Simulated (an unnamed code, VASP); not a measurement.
**Cross-check of GaAs between VASP and the unnamed code**

Wanted: the spread between two codes on one cell, functional and k mesh. The cell is generated by rule, not measured, and may not be a known phase. The structure shown is the end of the unnamed-code relaxation below.

Program: the unnamed code. Level of theory: plane waves, with VASP 6.6.1 beside it; r2SCAN. Results are calculated unless marked as measured.

**1. The starting structure**

The structure is tetragonal, space group I-4m2 (No. 119). Conventional cell: a = 3.981 Å, b = 3.981 Å, c = 5.692 Å, α = 90.00°, β = 90.00°, γ = 90.00°. Nearest to Ga lie 4 As at 2.45 Å. Nearest to As lie 4 Ga at 2.45 Å. Farther neighbours are not listed.

**2. The unnamed code: relaxation, r2SCAN**

The unnamed code runs on its default PAW (the set named soft_2) files.

This run makes the geometry at which the two programs are then compared.

input.yaml

```yaml
crystal:
  lattice:
    - [3.981, 0.0, 0.0]
    - [0.0, 3.981, 0.0]
    - [0.0, 0.0, 5.8340110657]
  atoms:
    - { symbol: Ga, position: [0.0, 0.0, 0.0] }
    - { symbol: As, position: [0.5, 0.0, 0.25] }
    - { symbol: Ga, position: [0.5, 0.5, 0.5] }
    - { symbol: As, position: [0.0, 0.5, 0.75] }
kpoints:
  mp_grid: { grid: [6, 6, 4] }
scf:
  occupations: { method: fixed }
  max_iter: 120
hamiltonian:
  xc: r2scan
output: {}
relax:
  f_tol: 0.01
  max_steps: 40
  cell: { fix: [a, b, angles] }
```

Started as:

```bash
dft run input.yaml --threads 4 --pin off --max-ram 10240MiB --backend cpu --events-out ev --progress --plain --runs-dir out
```

Numbers of over 12 decimals in the logs are rounded to 6 here.

Log:

```text
Engine: dft, aarch64-unknown-linux-gnu
Pseudopotentials: kind: paw
Pseudopotential: Ga, paw, valence charge 13, recommended cutoff 500 eV (meta_gga), Ga.paw
Pseudopotential: As, paw, valence charge 15, recommended cutoff 500 eV (meta_gga), As.paw
Functional definition: r2SCAN
  parameter k0 = 0.174
  parameter k1 = 0.065
  parameter a1 = 4.9479
  exchange = r2scan_x(k0 = k0, k1 = k1, a1 = a1)
  correlation = r2scan_c
Crystal: 4 atoms, lattice volume = 92.460 Å³
Basis set: ecut = 500 eV, 2365 PW (Γ), exchange–correlation on 120×120×180 points (64 copies of the dense FFT grid, shifted against one another)
Bands: 34, of which v1, the nominal top of the filled ones, is band 28 counted from 1 (27 counted from 0)
Symmetry: 16 space group operations
Space group: I-4m2 (ITA 119), of the structure as read, at distance tolerance 4.5e-5 Å
k-points: 30 of 144 (time reversal used)
Non-local potential: Ga, projectors of the file, l = 0: 2, l = 1: 2, l = 2: 3, l = 3: 1
Non-local potential: As, projectors of the file, l = 0: 2, l = 1: 2, l = 2: 3, l = 3: 1
PAW form: soft (Blöchl's): semilocal exchange-correlation on the pseudo side does not see the compensation charge
PAW frozen core: Ga, regenerated for the run's functional (the file was generated under x = pbe(κ = 0.804, μ = 0.219515), c = pbe(β = 0.066725))
PAW frozen core: As, regenerated for the run's functional (the file was generated under x = pbe(κ = 0.804, μ = 0.219515), c = pbe(β = 0.066725))
PAW one-centre angular grid: Ga, 590 points (default); XC on 160 Gauss nodes
PAW one-centre angular grid: As, 590 points (default); XC on 160 Gauss nodes
Initial density: superposition of atomic densities (neutral atoms: chi_scale 0, normalization atom), corrected by the library's trained network
Initial wavefunctions: pseudopotential atomic-orbital guess
Functional: x = r2scan, c = r2scan; τ floored in thin density (d = 2e-4 eV/Å³)
SCF iter   1: F=—  HF=-17311.460039 eV  |F-HF|=—  |Δ(HF+E_count)|=         —  Δρ=8.04e-3  dr2=2.21e-2  dr2_τ=8.12e-3  ethr=1.77e-3  ⟨swp⟩=4.4  Hψ=3394  notcnv=0  defer=104
preconditioner: auto → Resta (q_TF=auto, 2.510 Å⁻¹)  ε∞=3.3  [insulator: Δε(μ)=0.684 eV  Ē_g=15.387 eV  n_scr=28 (ndim 8)  ℏωp=23.2 eV  f_vac=0.095  ε∞_Penn≈3.3]
SCF iter   2: F=—  HF=-17311.476372 eV  |F-HF|=—  |Δ(HF+E_count)|=   1.63e-2  Δρ=2.05e-3  dr2=2.52e-3  dr2_τ=7.54e-5  ethr=3.95e-5  ⟨swp⟩=2.7  Hψ=2205  notcnv=0  defer=116
SCF iter   3: F=—  HF=-17311.476107 eV  |F-HF|=—  |Δ(HF+E_count)|=   2.65e-4  Δρ=1.79e-3  dr2=1.34e-3  dr2_τ=7.16e-6  ethr=4.51e-6  ⟨swp⟩=2.0  Hψ=1566  notcnv=0  defer=90
automatic band count: iteration 3 solves 33 bands in place of 34: the levels show a gap, and the empty bands left out lie too high to hold charge; the band table lists the bands solved (type scf.n_extra_bands for more)
SCF iter   4: F=—  HF=-17311.476350 eV  |F-HF|=—  |Δ(HF+E_count)|=   2.43e-4  Δρ=2.95e-4  dr2=7.14e-5  dr2_τ=1.29e-6  ethr=2.40e-6  ⟨swp⟩=3.0  Hψ=1866  notcnv=0  defer=90
SCF iter   5: F=—  HF=-17311.476317 eV  |F-HF|=—  |Δ(HF+E_count)|=   3.32e-5  Δρ=9.96e-5  dr2=8.82e-6  dr2_τ=1.80e-7  ethr=1.27e-7  ⟨swp⟩=2.0  Hψ=1806  notcnv=0  defer=25
SCF iter   6: F=—  HF=-17311.476323 eV  |F-HF|=—  |Δ(HF+E_count)|=   6.16e-6  Δρ=3.53e-5  dr2=2.06e-6  dr2_τ=2.02e-8  ethr=1.58e-8  ⟨swp⟩=2.0  Hψ=1503  notcnv=0  defer=26
SCF iter   7: F=—  HF=-17311.476323 eV  |F-HF|=—  |Δ(HF+E_count)|=   6.16e-7  Δρ=9.86e-6  dr2=1.61e-7  dr2_τ=8.76e-10  ethr=3.67e-9  ⟨swp⟩=2.0  Hψ=1206  notcnv=0  defer=27
SCF iter   8: F=-17311.476323 eV  HF=-17311.476323 eV  |F-HF|=2.40e-10  |Δ(HF+E_count)|=   9.18e-9  Δρ=1.14e-6  dr2=1.95e-9  dr2_τ=1.48e-11  ethr=1.79e-10  ⟨swp⟩=4.0  Hψ=3583  notcnv=0
SCF 1 converged in 8 iterations: F = -17311.476323 eV  dr2 = 1.95e-9
  greatest PAW one-centre occupation: 0.999 electrons in one spin orbital (limit 2), on the As atom at site 3 (counted from 0), in its partial waves of l = 2
relax step   1: F+E_penalty+E_count = -17311.47632341 eV  Δ(F+E_penalty+E_count) = +0.000e0 eV  max|allowed force component| = 1.995e-17 eV/Å  Δτ_max = 0.0000 Å  P = -1.152 GPa  Ω = 92.460 Å³  fix = [a, b, alpha, beta, gamma]  reactions: a -0.244, b -0.244 GPa  (8 SCF iters, dr2 threshold 1.00e-7 eV, accepted)
[...]
relax step   2: F+E_penalty+E_count = -17311.49790400 eV  Δ(F+E_penalty+E_count) = -2.158e-2 eV  max|allowed force component| = 6.679e-17 eV/Å  Δτ_max = 0.0000 Å  P = +0.682 GPa  Ω = 90.140 Å³  energy of the carried Pulay correction = +5.657e-4 eV  fix = [a, b, alpha, beta, gamma]  reactions: a +0.974, b +0.974 GPa  (6 SCF iters, dr2 threshold 4.00e-7 eV, accepted)
[...]
relax step   3: F+E_penalty+E_count = -17311.49790799 eV  Δ(F+E_penalty+E_count) = -3.992e-6 eV  max|allowed force component| = 3.643e-17 eV/Å  Δτ_max = 0.0000 Å  P = +0.620 GPa  Ω = 90.215 Å³  energy of the carried Pulay correction = +5.473e-4 eV  fix = [a, b, alpha, beta, gamma]  reactions: a +0.931, b +0.931 GPa  (5 SCF iters, dr2 threshold 2.44e-8 eV, accepted)
[...]
relax step   4: F+E_penalty+E_count = -17311.49741419 eV  Δ(F+E_penalty+E_count) = +4.938e-4 eV  max|allowed force component| = 5.616e-17 eV/Å  Δτ_max = 0.0000 Å  P = +0.615 GPa  Ω = 90.215 Å³  fix = [a, b, alpha, beta, gamma]  reactions: a +0.928, b +0.928 GPa  stress off target by 1.16e-2 GPa on what of the cell is left free  SCF on the basis re-selected at this cell (its energy is not comparable with the rows above)  (6 SCF iters)
basis re-selected at this cell: Δ(F+E_penalty+E_count) = +4.938e-4 eV, ΔP = -0.005 GPa vs the last step (what re-selecting the basis moved, of the pressure what is left beyond the Pulay correction that the steps carried, after the strain that the cell walked since its last selection, with what the two solves' SCF thresholds leave and, on support functions, any second-order correction that the steps lacked; it is no m [...]
SCF converged after 6 iterations
Free energy (F): -17311.497414 eV
Harris-Foulkes:  -17311.497414 eV  (|F-HF|=3.64e-12)
Internal energy: -17311.497414 eV  (E = F + TS)
E sigma→0 (E₀):  -17311.497414 eV
Fermi energy:    7.983274 eV
--- Per-component energies (eV) ---
  E_band       = -661.074911
  E_kinetic    = 437.351597
  E_local      = -7833.720417  (includes V_loc(G=0)·N_el)
  E_nonlocal   = -485.776778
  E_hartree    = 3952.641329
  E_xc         = -273.339426
  E_vxc        = -287.995701  (∫ρ·V_xc dr)
  E_paw        = -7704.010747  (= ΣΔE_a)
  E_vpaw       = -411.246035  (= ΣTr[D̂ρ^β])
  E_aug_tail   = -0.000083  (compensation charges beyond the density's cutoff)
  E_vtau       = 15.029995  (kinetic-family band-sum trace: ∫τ·v_τ [+ j·A + Jᵃ·Aᵃ] dr)
  E_ewald      = -5400.421934
  E_core_change = -4.220955  (= ΣΔE_core)
  E_smearing   = -0.000000  (= −TS)
  E_closure    = -0.000000  (closes the sum)
  Σ components = -17311.497414   (vs F -17311.497414, Δ=0.00e0)
--- Forces (eV/Å), atoms counted from 1 ---
  atom   1  Ga     0.00000000    -0.00000000     0.00000000
  atom   2  As    -0.00000000     0.00000000    -0.00000000
  atom   3  Ga     0.00000000    -0.00000000     0.00000000
  atom   4  As    -0.00000000     0.00000000    -0.00000000
  max |Σ_I F_I| component: 2.19e-16 eV/Å
--- Stress (GPa, compression-positive) ---
        0.928130      -0.000000      -0.000000
       -0.000000       0.928130       0.000000
       -0.000000      -0.000000      -0.011622
  P = ⅓ Tr σ = 0.6149 GPa (6.149 kbar)
--- Relaxed structure (3 steps of the walk, 3 accepted, 1 SCFs on fresh bases) ---
  F+E_penalty+E_count = -17311.49741419 eV   max|allowed force component| = 5.616e-17 eV/Å   (the final SCF, on the basis selected at the relaxed cell)
  cell:  # Å, volume = 90.2145 Å³
    - [3.981, 0.0, 0]
    - [0.0, 3.981, 0]
    - [0, 0, 5.692355]
  atoms:
    - { symbol: Ga, position: [0, 0, 0] }
    - { symbol: As, position: [0.5, 0, 0.25] }
    - { symbol: Ga, position: [0.5, 0.5, 0.5] }
    - { symbol: As, position: [0, 0.5, 0.75] }
```

The job ended after 14 s (4 threads of Arm Neoverse V2, shared host; peak memory 0.54 GiB).

Reading the cycles: dr2 is the Hartree energy of the density residual (eV), the measure of convergence; HF is the Harris–Foulkes estimate of the energy, which meets the free energy F at convergence.

**3. VASP: single point, r2SCAN**

The same cell, functional and mesh now go to VASP, with its own data sets.

Lines of VASP's logs that name or quote its potential files are left out.

INCAR

```
SYSTEM = GaAs
PREC = Accurate
ENCUT = 550
EDIFF = 1E-06
NELM = 120
ISMEAR = 0
SIGMA = 0.01
LREAL = .FALSE.
ALGO = Normal
METAGGA = R2SCAN
LASPH = .TRUE.
NBANDS = 24
LORBIT = 11
LWAVE = .FALSE.
LCHARG = .FALSE.
ISIF = 2
GGA_COMPAT = .FALSE.
EFERMI = MIDGAP
LMIXTAU = .TRUE.
KPAR = 2
```

POSCAR

```
GaAs
1.0
    3.9810000000      0.0000000000      0.0000000000
    0.0000000000      3.9810000000      0.0000000000
    0.0000000000      0.0000000000      5.6923554994
Ga As
2 2
Direct
    0.0000000000      0.0000000000      0.0000000000
    0.5000000000      0.5000000000      0.5000000000
    0.5000000000      0.0000000000      0.2500000000
    0.0000000000      0.5000000000      0.7500000000
```

KPOINTS

```
Automatic mesh
0
Gamma
6 6 4
0 0 0
```

Potentials, in the order of the species: Ga_d and As (PBE family, release 64).

Started as:

```bash
mpirun -np 2 vasp_std
```

Log:

```text
[banner, memory and clock lines left out]
running    2 mpi-ranks, on    1 nodes
 distrk:  each k-point on    1 cores,    2 groups
 distr:  one band on    1 cores,    1 groups

 POSCAR found type information on POSCAR GaAs
 POSCAR found :  2 types and       4 ions
|                                                                             |
|               ----> ADVICE to this user running VASP <----                  |
|                                                                             |
|     You enforced a specific xc type in the INCAR file but a different       |
|     [... a line on the potential file left out ...]
|     I HOPE YOU KNOW WHAT YOU ARE DOING!                                     |
|                                                                             |

 LDA part: xc-table for (None), standard interpolation
 POSCAR, INCAR and KPOINTS ok, starting setup
 FFT: planning ... GRIDC
 FFT: planning ... GRID_SOFT
 FFT: planning ... GRID
 WAVECAR not read
 entering main loop
       N       E                     dE             d eps       ncg     rms          rms(c)
DAV:   1     0.205225736407E+03    0.20523E+03   -0.18618E+04  1472   0.221E+03
DAV:   2    -0.314630514759E+02   -0.23669E+03   -0.23032E+03  1600   0.489E+02
DAV:   3    -0.575637679930E+02   -0.26101E+02   -0.25817E+02  1776   0.125E+02
DAV:   4    -0.582386444498E+02   -0.67488E+00   -0.67455E+00  1664   0.226E+01
DAV:   5    -0.582523291707E+02   -0.13685E-01   -0.13682E-01  1776   0.293E+00    0.451E+00
DAV:   6    -0.554773551803E+02    0.27750E+01   -0.12653E+00  2008   0.182E+01    0.257E+00
DAV:   7    -0.531615715378E+02    0.23158E+01   -0.61950E-01  1456   0.673E+00    0.140E+00
DAV:   8    -0.541918617232E+02   -0.10303E+01   -0.91666E-01  1512   0.551E+00    0.623E-01
DAV:   9    -0.540033186351E+02    0.18854E+00   -0.70416E-02  1528   0.242E+00    0.448E-01
DAV:  10    -0.541118168518E+02   -0.10850E+00   -0.32216E-02  1552   0.155E+00    0.254E-01
DAV:  11    -0.540014720739E+02    0.11034E+00   -0.17123E-01  1440   0.292E+00    0.106E-01
DAV:  12    -0.540813945832E+02   -0.79923E-01   -0.26296E-02  1520   0.115E+00    0.146E-01
DAV:  13    -0.540929477125E+02   -0.11553E-01   -0.49113E-03  1544   0.495E-01    0.137E-01
DAV:  14    -0.540812054987E+02    0.11742E-01   -0.16762E-02  1456   0.114E+00    0.545E-02
DAV:  15    -0.540927879937E+02   -0.11582E-01   -0.52018E-03  1472   0.605E-01    0.636E-02
DAV:  16    -0.540940834012E+02   -0.12954E-02   -0.73435E-04  1616   0.196E-01    0.833E-02
DAV:  17    -0.540941323394E+02   -0.48938E-04   -0.30784E-05  1736   0.574E-02    0.698E-02
DAV:  18    -0.540943085889E+02   -0.17625E-03   -0.13170E-04  1544   0.790E-02    0.423E-02
DAV:  19    -0.540943224868E+02   -0.13898E-04   -0.57587E-06  1776   0.187E-02    0.330E-02
DAV:  20    -0.540943566787E+02   -0.34192E-04   -0.23386E-05  1552   0.395E-02    0.553E-03
DAV:  21    -0.540943698293E+02   -0.13151E-04   -0.12051E-05  1600   0.248E-02    0.529E-03
DAV:  22    -0.540943709284E+02   -0.10991E-05   -0.10301E-06  1056   0.888E-03    0.371E-03
DAV:  23    -0.540943714904E+02   -0.56206E-06   -0.22433E-07   816   0.522E-03
   1 F= -.54094371E+02 E0= -.54094371E+02  d E =0.000000E+00
```

Hardware: 2 MPI ranks of AMD EPYC 7R43 (Zen 3), shared host.

From OUTCAR (step 3):

```text
ion  position               nearest neighbor table
   1  0.000  0.000  0.000-   3 2.45   4 2.45   4 2.45   3 2.45
   2  0.500  0.500  0.500-   3 2.45   4 2.45   3 2.45   4 2.45
   3  0.500  0.000  0.250-   1 2.45   2 2.45   2 2.45   1 2.45
   4  0.000  0.500  0.750-   1 2.45   2 2.45   1 2.45   2 2.45

  LATTYP: Found a simple tetragonal cell.
 ALAT       =     3.9810000000
 C/A-ratio  =     1.4298808087

 Subroutine GETGRP returns: Found  8 space group operations
 (whereof  8 operations were pure point group operations)

The static configuration has the point symmetry D_2d.

 Found     30 irreducible k-points:

   k-points           NKPTS =     30   k-points in BZ     NKDIM =     30   number of bands    NBANDS=     24

   dimension x,y,z NGX =    30 NGY =   30 NGZ =   48
   dimension x,y,z NGXF=    60 NGYF=   60 NGZF=   96

   ENCUT  =  550.0 eV  40.42 Ry    6.36 a.u.   7.61  7.61 10.89*2*pi/ulx,y,z

   NELECT =      36.0000    total number of electrons

 k-points in reciprocal lattice and weights: Automatic mesh
   0.00000000  0.00000000  0.00000000       0.007
   0.16666667  0.00000000  0.00000000       0.028
   0.33333333  0.00000000  0.00000000       0.028
   0.50000000  0.00000000  0.00000000       0.014
   0.16666667  0.16666667  0.00000000       0.028
   0.33333333  0.16666667  0.00000000       0.056
   0.50000000  0.16666667  0.00000000       0.028
   0.33333333  0.33333333  0.00000000       0.028
   0.50000000  0.33333333  0.00000000       0.028
[...]
0.50000000  0.33333333  0.50000000       0.028
   0.50000000  0.50000000  0.50000000       0.007

 average (electrostatic) potential at core
       1 -71.2437       2 -71.2437       3 -54.8992       4 -54.8992

 E-fermi :   4.2109

 k-point     1 :       0.0000    0.0000    0.0000
  band No.  band energies     occupation
    ...
     14       0.9645      2.00000
     15       0.9645      2.00000
     16       3.6509      2.00000
     17       3.7183      2.00000
     18       3.7183      2.00000
     19       4.7035      0.00000
     20       5.4999      0.00000
     21       5.7181      0.00000
     22       7.7250      0.00000
     23       7.7250      0.00000
    ...

 k-point     2 :       0.1667    0.0000    0.0000
  band No.  band energies     occupation
    ...
     14       0.1423      2.00000
     15       1.1639      2.00000
     16       1.7058      2.00000
     17       2.9601      2.00000
     18       3.6039      2.00000
     19       5.7955      0.00000
     20       5.9750      0.00000
     21       7.3091      0.00000
     22       7.8286      0.00000
     23       7.9467      0.00000
    ...

 k-point     3 :       0.3333    0.0000    0.0000
  band No.  band energies     occupation
    ...
     14      -0.4736      2.00000
     15      -0.4130      2.00000
     16       1.5158      2.00000
     17       1.7180      2.00000
     18       3.1903      2.00000
     19       6.3255      0.00000
     20       6.6848      0.00000
     21       8.5319      0.00000
     22       8.6162      0.00000
     23       9.8063      0.00000
    ...

  Total        0.5446428      0.5446428      0.0490781      0.0000000      0.0000000     -0.0000000
  in kB        9.6726606      9.6726606      0.8716094      0.0000000      0.0000000     -0.0000000
  external PRESSURE =       6.7389769 kB  Pullay stress =       0.0000000 kB

  energy-cutoff  :      550.00
  volume of cell :       90.21
      direct lattice vectors                 reciprocal lattice vectors
     3.981000000  0.000000000  0.000000000     0.251193168  0.000000000  0.000000000
     0.000000000  3.981000000  0.000000000     0.000000000  0.251193168  0.000000000
     0.000000000  0.000000000  5.692355499     0.000000000  0.000000000  0.175674200

 POSITION                                       TOTAL-FORCE (eV/Angst)
 -----------------------------------------------------------------------------------
      0.00000      0.00000      0.00000         0.000000     -0.000000      0.000000
      1.99050      1.99050      2.84618        -0.000000      0.000000     -0.000000
      1.99050      0.00000      1.42309        -0.000000     -0.000000      0.000000
      0.00000      1.99050      4.26927        -0.000000     -0.000000      0.000000
 -----------------------------------------------------------------------------------
    total drift:                                0.000000      0.000000      0.000000

  FREE ENERGIE OF THE ION-ELECTRON SYSTEM (eV)
  ---------------------------------------------------
  free  energy   TOTEN  =       -54.0943714904 eV

  energy  without entropy=      -54.0943714904  energy(sigma->0) =      -54.09437149

 total charge
# of ion       s       p       d       tot
------------------------------------------
    1        0.847   0.798   9.999  11.644
    2        0.847   0.798   9.999  11.644
    3        1.203   1.642   0.032   2.877
    4        1.203   1.642   0.032   2.877
--------------------------------------------------
tot          4.099   4.880  20.064  29.042

[... 3 further parts left out ...]
```

The run ends at a pressure of 0.67 GPa.

**4. Side by side**

Known differences besides the potentials themselves: VASP keeps PBE cores, the unnamed code makes them for the functional; fixed occupations in the unnamed code, narrow Gaussian smearing in VASP; the data sets hold 56 valence electrons in the unnamed code (on its default PAW (the set named soft_2) files) and 36 in VASP; the cutoff is 500 eV in the unnamed code and 550 eV in VASP; the unnamed code's pressure holds a Pulay correction, VASP's none. Total energies have different zeros and are not compared.

The two programs side by side:

| quantity | unnamed code | VASP | difference |
| --- | --- | --- | --- |
| pressure (GPa) | 0.61 | 0.67 | -0.06 |
| gap on the k mesh (eV) | 1.005 | 0.985 | +0.020 |

A gap on the mesh is an upper bound, since the band edges may lie between its points.

**5. Outcome**

| Property | Result |
| --- | --- |
| difference in gap on the k mesh (single point, r2SCAN) | 0.020 eV |

What this shows: The difference in gap on the k mesh is 0.020 eV (single point, r2SCAN), within the 0.08 eV picked in this series as the mark of a large difference. The data sets hold unlike numbers of valence electrons (56 in the unnamed code and 36 in VASP), so part of the differences may come from the potentials. Such differences can come from data sets, numerical settings and the points named under the comparisons, not from the functional's error against experiment.

[Lines on the potential files, build, host, timing and source positions are cut from VASP's logs without a mark.]

[Logs are printed without paths, hosts, clocks, repeated set-up lines and the standing remarks that a program may print on its own settings, such as how far it seeks lower states.]

[Hosts, paths, dates, database ids (printed as entryN), source tags and the programs' standing remarks are cut or masked in the printed files.]

[VASP runs that did not converge can be left out without a line of their own.]
